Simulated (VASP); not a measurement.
Output of a VASP run:

### OSZICAR
```
...
DAV:   5    -0.280499338479E+02    0.51477E-09   -0.13824E-07  1004   0.197E-03    0.493E-04
DAV:   6    -0.280499338499E+02   -0.20354E-08   -0.50211E-09   708   0.451E-04
   2 F= -.28049934E+02 E0= -.28049934E+02  d E =-.638291E-05
       N       E                     dE             d eps       ncg     rms          rms(c)
DAV:   1    -0.280499255445E+02    0.83033E-05   -0.45539E-03  1064   0.275E-01    0.321E-02
DAV:   2    -0.280499446434E+02   -0.19099E-04   -0.20859E-04  1156   0.695E-02    0.146E-02
DAV:   3    -0.280499439680E+02    0.67535E-06   -0.54325E-06  1480   0.115E-02    0.929E-03
DAV:   4    -0.280499432952E+02    0.67285E-06   -0.54728E-06  1144   0.111E-02    0.413E-03
DAV:   5    -0.280499432983E+02   -0.31623E-08   -0.86944E-07  1144   0.487E-03    0.135E-03
DAV:   6    -0.280499433076E+02   -0.92364E-08   -0.32483E-08  1080   0.996E-04
   3 F= -.28049943E+02 E0= -.28049943E+02  d E =-.945767E-05
       N       E                     dE             d eps       ncg     rms          rms(c)
DAV:   1    -0.280499440838E+02   -0.78546E-06   -0.13396E-04  1060   0.456E-02    0.419E-03
DAV:   2    -0.280499446365E+02   -0.55273E-06   -0.61160E-06  1172   0.116E-02    0.272E-03
DAV:   3    -0.280499446210E+02    0.15503E-07   -0.82000E-08  1020   0.158E-03    0.189E-03
DAV:   4    -0.280499446039E+02    0.17145E-07   -0.13362E-07   988   0.163E-03    0.745E-04
DAV:   5    -0.280499446060E+02   -0.21446E-08   -0.20951E-08   968   0.651E-04
   4 F= -.28049945E+02 E0= -.28049945E+02  d E =-.129844E-05
       N       E                     dE             d eps       ncg     rms          rms(c)
DAV:   1    -0.280499349450E+02    0.96589E-05   -0.43741E-03  1024   0.260E-01    0.260E-02
DAV:   2    -0.280499524384E+02   -0.17493E-04   -0.19638E-04  1160   0.658E-02    0.131E-02
DAV:   3    -0.280499519362E+02    0.50217E-06   -0.25916E-06  1088   0.909E-03    0.885E-03
DAV:   4    -0.280499514618E+02    0.47442E-06   -0.36780E-06   984   0.854E-03    0.360E-03
DAV:   5    -0.280499514953E+02   -0.33536E-07   -0.53272E-07  1008   0.344E-03    0.134E-03
DAV:   6    -0.280499515056E+02   -0.10295E-07   -0.21760E-08   916   0.676E-04    0.111E-03
DAV:   7    -0.280499514663E+02    0.39284E-07   -0.14181E-07   996   0.172E-03    0.792E-04
DAV:   8    -0.280499514696E+02   -0.32455E-08   -0.36102E-08   944   0.750E-04
   5 F= -.28049951E+02 E0= -.28049951E+02  d E =-.686357E-05
       N       E                     dE             d eps       ncg     rms          rms(c)
DAV:   1    -0.280496132725E+02    0.33819E-03   -0.93765E-02  1008   0.120E+00    0.120E-01
DAV:   2    -0.280499880266E+02   -0.37475E-03   -0.41848E-03  1156   0.304E-01    0.608E-02
DAV:   3    -0.280499769340E+02    0.11093E-04   -0.55201E-05  1168   0.419E-02    0.411E-02
DAV:   4    -0.280499665035E+02    0.10430E-04   -0.80932E-05  1112   0.400E-02    0.168E-02
DAV:   5    -0.280499671777E+02   -0.67421E-06   -0.11655E-05  1144   0.160E-02    0.626E-03
DAV:   6    -0.280499674132E+02   -0.23552E-06   -0.57407E-07  1380   0.293E-03    0.507E-03
DAV:   7    -0.280499665985E+02    0.81475E-06   -0.32411E-06   992   0.808E-03    0.365E-03
DAV:   8    -0.280499666688E+02   -0.70338E-07   -0.72157E-07  1080   0.330E-03    0.548E-03
DAV:   9    -0.280499666463E+02    0.22505E-07   -0.46390E-08   976   0.102E-03    0.391E-03
DAV:  10    -0.280499666421E+02    0.42378E-08   -0.11922E-08   660   0.508E-04
   6 F= -.28049967E+02 E0= -.28049967E+02  d E =-.151725E-04
```

OUTCAR:
```
------------------------ aborting loop because EDIFF is reached ----------------------------------------
  FORCE on cell =-STRESS in cart. coord.  units (eV):
  Direction    XX          YY          ZZ          XY          YZ          ZX
  --------------------------------------------------------------------------------------
  Total        0.0056053      0.0300269      0.0035462      0.0000000      0.0000000      0.0000000
  in kB        0.0583069      0.3123448      0.0368878      0.0000000      0.0000000      0.0000000
  external PRESSURE =       0.1358465 kB  Pullay stress =       0.0000000 kB
  volume of cell :      154.02
      direct lattice vectors                 reciprocal lattice vectors
     4.051581244  0.000000000  0.000000000     0.246817215  0.000000000  0.000000000
     0.000000000  6.017746851  0.000000000     0.000000000  0.166175152  0.000000000
     0.000000000  0.000000000  6.317264805     0.000000000  0.000000000  0.158296356
 POSITION                                       TOTAL-FORCE (eV/Angst)
 -----------------------------------------------------------------------------------
      0.00000     -0.00000      0.00000         0.000000      0.000000      0.000000
      2.02579      3.00887      3.15863         0.000000      0.000000      0.000000
     -0.00000      1.54621      2.18977         0.000000     -0.000352     -0.000158
      2.02579      4.55508      0.96886         0.000000     -0.000352      0.000158
      2.02579      1.46267      5.34841        -0.000000      0.000352     -0.000158
      0.00000      4.47154      4.12749         0.000000      0.000352      0.000158
 -----------------------------------------------------------------------------------
    total drift:                                0.000000      0.000000      0.000000
  FREE ENERGIE OF THE ION-ELECTRON SYSTEM (eV)
  ---------------------------------------------------
  free  energy   TOTEN  =       -28.0499666421 eV

  energy  without entropy=      -28.0499666421  energy(sigma->0) =      -28.04996664

 reached required accuracy - stopping structural energy minimisation
```
(Selected blocks of OUTCAR.)

POSCAR:
```
CaCl2
1
    4.0515812439     0.0000000000     0.0000000000
    0.0000000000     6.0177468514     0.0000000000
    0.0000000000    -0.0000000000     6.3172648046
Ca Cl
2 4
Direct
  0.0000000000   0.0000000000   0.0000000000
  0.5000000000   0.5000000000   0.5000000000
  0.0000000000   0.2573816738   0.3459584312
  0.5000000000   0.7573816738   0.1540415688
  0.5000000000   0.2426183262   0.8459584312
  0.0000000000   0.7426183262   0.6540415688
```

Write an INCAR and KPOINTS that could have produced this output.

This is not unique; one that fits is the input of the run itself, LDA (Ceperley-Alder, Perdew-Zunger), plane waves, VASP's LDA PAW potentials (set 64).

**INCAR**
```
SYSTEM = CaCl2
PREC = Accurate
ENCUT = 400
EDIFF = 1E-8
NELM = 100
ALGO = Normal
LREAL = .FALSE.
LASPH = .TRUE.
ISMEAR = 0
SIGMA = 0.05
LWAVE = .FALSE.
LCHARG = .FALSE.
IBRION = 1
ISIF = 2
NSW = 30
EDIFFG = -0.001
```

**KPOINTS**
```
Regular mesh
0
gamma
5 4 3
0 0 0
```

POTCAR, in this order: Ca_sv Cl (LDA.64 set). Program: vasp_std.

The compound is CaCl2 in the sg58 structure. This run relaxes the ions in a fixed cell. Symmetry was kept, so distortions that lower it aren't found. The start is the result of an earlier pass.
